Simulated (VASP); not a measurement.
All values below come from PBE GGA with D4 dispersion, VASP's PBE PAW potentials (set 64) (plane waves; VASP).

Input for VASP

INCAR:
```
SYSTEM=C
PREC=Accurate
IBRION=2   # conjugate gradients
IVDW=13
LCHARG=.False.
ISMEAR=0   # Gaussian
LASPH=.True.   # aspherical one-centre terms
EDIFFG=-0.02   # ionic stop
ALGO=Normal
NSW=60
GGA=PE   # PBE
ENCUT=520   # plane-wave cut-off (eV)
LREAL=.False.   # projection in real space or not
SIGMA=0.05
NELM=100   # most electronic steps
ISIF=3   # ions, shape and volume
LWAVE=.False.
EDIFF=1E-6
```

### POSCAR
```
C
1.0
  1.2300000000  -2.1304220000   0.0000000000
  1.2300000000   2.1304220000   0.0000000000
  0.0000000000   0.0000000000   6.7100000000
C
4
Cartesian
  0.0000000000   0.0000000000   1.6775000000
  0.0000000000   0.0000000000   5.0325000000
  1.2300000000   0.7101420869   1.6775000000
  1.2300000000  -0.7101420869   5.0325000000
```

**KPOINTS**
```
Automatic mesh
0
Gamma
9 9 3
0 0 0
```

POTCAR, in this order: C (PBE.64 set). Program: vasp_std.

Output of the run:

OUTCAR:
```
 ion  position               nearest neighbor table
   1  0.000  0.000  0.250-   3 1.42   3 1.42   3 1.42
   2  0.000  0.000  0.750-   4 1.42   4 1.42   4 1.42
   3  0.333  0.667  0.250-   1 1.42   1 1.42   1 1.42
   4  0.667  0.333  0.750-   2 1.42   2 1.42   2 1.42
  LATTYP: Found a hexagonal cell.
 ALAT       =     2.4599995728
 C/A-ratio  =     2.7276427501
 Subroutine PRICEL returns:
 Original cell was already a primitive cell.
 Subroutine GETGRP returns: Found 24 space group operations
The static configuration has the point symmetry D_3d.
 The point group associated with its full space group is D_6h.
The dynamic configuration has the point symmetry D_3d.
 Subroutine INISYM returns: Found 24 space group operations
 Subroutine IBZKPT returns following result:
 Found     24 irreducible k-points:

 Following reciprocal coordinates:
            Coordinates               Weight
  0.000000  0.000000  0.000000      1.000000
  0.111111 -0.000000  0.000000      6.000000
  0.222222  0.000000  0.000000      6.000000
  0.333333 -0.000000  0.000000      6.000000
  0.444444  0.000000  0.000000      6.000000
...
```

File OSZICAR:
```
       N       E                     dE             d eps       ncg     rms          rms(c)
DAV:   1     0.514691144667E+02    0.51469E+02   -0.82872E+03   576   0.122E+03
DAV:   2    -0.353859528909E+02   -0.86855E+02   -0.79918E+02   812   0.232E+02
DAV:   3    -0.391861987960E+02   -0.38002E+01   -0.37682E+01   736   0.496E+01
DAV:   4    -0.392310712294E+02   -0.44872E-01   -0.44835E-01   704   0.629E+00
DAV:   5    -0.392320247873E+02   -0.95356E-03   -0.95282E-03   732   0.909E-01    0.900E+00
DAV:   6    -0.373989773718E+02    0.18330E+01   -0.18084E+00   676   0.937E+00    0.527E+00
DAV:   7    -0.368169902437E+02    0.58199E+00   -0.19960E+00   652   0.995E+00    0.142E+00
DAV:   8    -0.368245134653E+02   -0.75232E-02   -0.61301E-02   652   0.169E+00    0.103E-01
DAV:   9    -0.368244624021E+02    0.51063E-04   -0.10903E-03   720   0.280E-01    0.573E-02
DAV:  10    -0.368246535167E+02   -0.19111E-03   -0.21475E-04   692   0.128E-01    0.243E-02
DAV:  11    -0.368246557654E+02   -0.22488E-05   -0.46485E-06   740   0.189E-02    0.349E-03
DAV:  12    -0.368246564643E+02   -0.69888E-06   -0.67033E-07   508   0.745E-03
   1 F= -.37528383E+02 E0= -.37527723E+02  d E =-.375284E+02
       N       E                     dE             d eps       ncg     rms          rms(c)
DAV:   1    -0.368267458166E+02   -0.20901E-02   -0.47917E-02   584   0.205E+00    0.130E-01
DAV:   2    -0.368262436250E+02    0.50219E-03   -0.88248E-04   732   0.236E-01    0.852E-02
DAV:   3    -0.368259654425E+02    0.27818E-03   -0.67569E-04   692   0.185E-01    0.133E-02
DAV:   4    -0.368259646130E+02    0.82959E-06   -0.23791E-05   688   0.366E-02    0.665E-03
DAV:   5    -0.368259641714E+02    0.44152E-06   -0.18519E-06   632   0.126E-02
   2 F= -.37527965E+02 E0= -.37527307E+02  d E =0.417922E-03
       N       E                     dE             d eps       ncg     rms          rms(c)
DAV:   1    -0.368257866258E+02    0.17799E-03   -0.19708E-02   600   0.132E+00    0.841E-02
DAV:   2    -0.368255817837E+02    0.20484E-03   -0.36433E-04   736   0.152E-01    0.552E-02
DAV:   3    -0.368254719840E+02    0.10980E-03   -0.28264E-04   688   0.120E-01    0.865E-03
DAV:   4    -0.368254711950E+02    0.78903E-06   -0.10152E-05   680   0.239E-02    0.435E-03
DAV:   5    -0.368254713882E+02   -0.19321E-06   -0.71186E-07   496   0.802E-03
   3 F= -.37528576E+02 E0= -.37527917E+02  d E =-.193622E-03
       N       E                     dE             d eps       ncg     rms          rms(c)
DAV:   1    -0.368246880026E+02    0.78319E-03   -0.11961E-02   604   0.900E-01    0.731E-02
DAV:   2    -0.368244541021E+02    0.23390E-03   -0.30472E-04   624   0.135E-01    0.392E-02
DAV:   3    -0.368243588788E+02    0.95223E-04   -0.30480E-04   680   0.120E-01    0.101E-02
DAV:   4    -0.368243591789E+02   -0.30015E-06   -0.57680E-06   636   0.191E-02
   4 F= -.37528752E+02 E0= -.37528094E+02  d E =-.175528E-03
       N       E                     dE             d eps       ncg     rms          rms(c)
DAV:   1    -0.368238452494E+02    0.51363E-03   -0.10842E-01   588   0.271E+00    0.219E-01
DAV:   2    -0.368217527218E+02    0.20925E-02   -0.27518E-03   628   0.407E-01    0.117E-01
DAV:   3    -0.368208999844E+02    0.85274E-03   -0.27162E-03   684   0.359E-01    0.299E-02
DAV:   4    -0.368209022391E+02   -0.22547E-05   -0.51525E-05   668   0.569E-02    0.257E-02
DAV:   5    -0.368208990122E+02    0.32269E-05   -0.10008E-05   700   0.293E-02    0.344E-03
DAV:   6    -0.368208998759E+02   -0.86364E-06   -0.17958E-06   652   0.110E-02
   5 F= -.37529170E+02 E0= -.37528517E+02  d E =-.594255E-03
       N       E                     dE             d eps       ncg     rms          rms(c)
DAV:   1    -0.368253130199E+02   -0.44140E-02   -0.43810E-01   576   0.547E+00    0.443E-01
DAV:   2    -0.368168189286E+02    0.84941E-02   -0.11144E-02   596   0.818E-01    0.237E-01
DAV:   3    -0.368133718653E+02    0.34471E-02   -0.10914E-02   660   0.721E-01    0.597E-02
DAV:   4    -0.368133798322E+02   -0.79669E-05   -0.20452E-04   680   0.114E-01    0.510E-02
DAV:   5    -0.368133669499E+02    0.12882E-04   -0.38266E-05   676   0.578E-02    0.654E-03
DAV:   6    -0.368133693153E+02   -0.23654E-05   -0.64319E-06   720   0.204E-02    0.976E-03
DAV:   7    -0.368133704683E+02   -0.11530E-05   -0.14027E-06   420   0.959E-03    0.113E-03
DAV:   8    -0.368133704142E+02    0.54171E-07   -0.30657E-07   372   0.470E-03
   6 F= -.37529494E+02 E0= -.37528849E+02  d E =-.917498E-03
```

OUTCAR:
```
------------------------ aborting loop because EDIFF is reached ----------------------------------------
  Edisp (eV):   -0.71612
  FORCE on cell =-STRESS in cart. coord.  units (eV):
  Direction    XX          YY          ZZ          XY          YZ          ZX
  --------------------------------------------------------------------------------------
  Total      -0.01169    -0.01169     0.00578    -0.00000     0.00000     0.00000
  in kB      -0.54029    -0.54029     0.26702    -0.00000     0.00000     0.00000
  external pressure =       -0.27 kB  Pullay stress =        0.00 kB
  volume of cell :       34.66
      direct lattice vectors                 reciprocal lattice vectors
     1.230788032 -2.131786910 -0.000000000     0.406243794 -0.234545018 -0.000000000
     1.230788032  2.131786910  0.000000000     0.406243794  0.234545018 -0.000000000
     0.000000000  0.000000000  6.605093272     0.000000000 -0.000000000  0.151398316
 POSITION                                       TOTAL-FORCE (eV/Angst)
 -----------------------------------------------------------------------------------
      2.46158      0.00000      1.65127         0.000000      0.000000     -0.000000
      1.23079     -2.13179      4.95382        -0.000000     -0.000000      0.000000
      1.23079      0.71060      1.65127         0.000000      0.000000      0.000000
      1.23079     -0.71060      4.95382        -0.000000      0.000000      0.000000
 -----------------------------------------------------------------------------------
    total drift:                                0.000000     -0.000000      0.000000
  FREE ENERGIE OF THE ION-ELECTRON SYSTEM (eV)
  ---------------------------------------------------
  free  energy   TOTEN  =       -37.5294936386 eV

  energy  without entropy=      -37.5282045934  energy(sigma->0) =      -37.52884912

 reached required accuracy - stopping structural energy minimisation
```
(Selected blocks of OUTCAR.)

File CONTCAR:
```
C
   1.00000000000000
     1.2307880315026030   -2.1317869096589375   -0.0000000000000000
     1.2307880315026030    2.1317869096589375    0.0000000000000000
     0.0000000000000000    0.0000000000000000    6.6050932715590100
  C
     4
Direct
     1.0000000000000000    1.0000000000000000    0.2500000000000000
     1.0000000000000000    0.0000000000000000    0.7500000000000000
     0.3333330000000032    0.6666669999999968    0.2500000000000000
     0.6666669999999968    0.3333330000000032    0.7500000000000000
```

The compound is C in the graphite structure. This run relaxes it. Symmetry was kept, so distortions that lower it aren't found. The k-mesh is coarse (spacing up to 0.33 per Å, 2π included), so the numbers may not be converged in it.
